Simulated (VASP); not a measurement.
Data:

```
CeO2
1.0
    3.86360     0.00000     0.00000
    0.00000     5.46396     0.00000
    0.00000     0.00000    26.74040
Ce O
6 12
Direct
  0.00000   0.00000   0.32748
  0.50000   0.50000   0.38731
  0.00000   0.00000   0.46557
  0.50000   0.50000   0.53443
  0.00000   0.00000   0.61269
  0.50000   0.50000   0.67252
  0.50000   0.23801   0.31945
  0.00000   0.24841   0.39115
  0.00000   0.75159   0.39115
  0.50000   0.76199   0.31945
  0.50000   0.25034   0.46330
  0.00000   0.24966   0.53670
  0.00000   0.75034   0.53670
  0.50000   0.74966   0.46330
  0.50000   0.25159   0.60885
  0.00000   0.26199   0.68055
  0.00000   0.73801   0.68055
  0.50000   0.74841   0.60885
```

The numbers are results of PBE GGA, VASP's PBE PAW potentials (set 64) (plane waves; VASP), not measurements. Settings: PREC = Normal, LREAL = Auto, EDIFF = 1E-5, 450 eV cut-off, 5×4×1 Γ-centred mesh, Gaussian smearing of 0.050 eV, potentials Ce O.

At this cut-off the stress carries a Pulay error, which pulls relaxed volumes low.

Problem. The ions are relaxed. What does this cell relax into?

Solution. 
```
CeO2
1.0
    3.86360     0.00000     0.00000
    0.00000     5.46396     0.00000
    0.00000     0.00000    26.74040
Ce O
6 12
Direct
  0.00000   0.00000   0.32573
  0.50000   0.50000   0.38722
  0.00000   0.00000   0.46604
  0.50000   0.50000   0.53396
  0.00000   0.00000   0.61278
  0.50000   0.50000   0.67427
  0.50000   0.23689   0.32025
  0.00000   0.24888   0.39128
  0.00000   0.75112   0.39128
  0.50000   0.76311   0.32025
  0.50000   0.24953   0.46363
  0.00000   0.25047   0.53637
  0.00000   0.74953   0.53637
  0.50000   0.75047   0.46363
  0.50000   0.25112   0.60872
  0.00000   0.26311   0.67975
  0.00000   0.73689   0.67975
  0.50000   0.74888   0.60872
```

Problem. How much energy does the relaxation gain?

Solution. The energy (σ→0) changes by -4.7 meV/atom, in 6 ionic steps.

| step | E(σ→0) (eV) | max force (eV/Å) | pressure (GPa) | volume (Å³) |
|---|---|---|---|---|
| 1 | -154.7766 | 1.243 | -1.14 | 564.50 |
| 2 | -154.8299 | 0.562 | -1.45 | 564.50 |
| 3 | -154.8523 | 0.209 | -1.37 | 564.50 |
| 4 | -154.8602 | 0.056 | -1.31 | 564.50 |
| 5 | -154.8606 | 0.080 | -1.32 | 564.50 |
| 6 | -154.8616 | 0.021 | -1.29 | 564.50 |

The cell is a thin slab with vacuum, built from CeO2 (fluorite): (110) face. The run is not spin-polarised, so no magnetic state was tried.
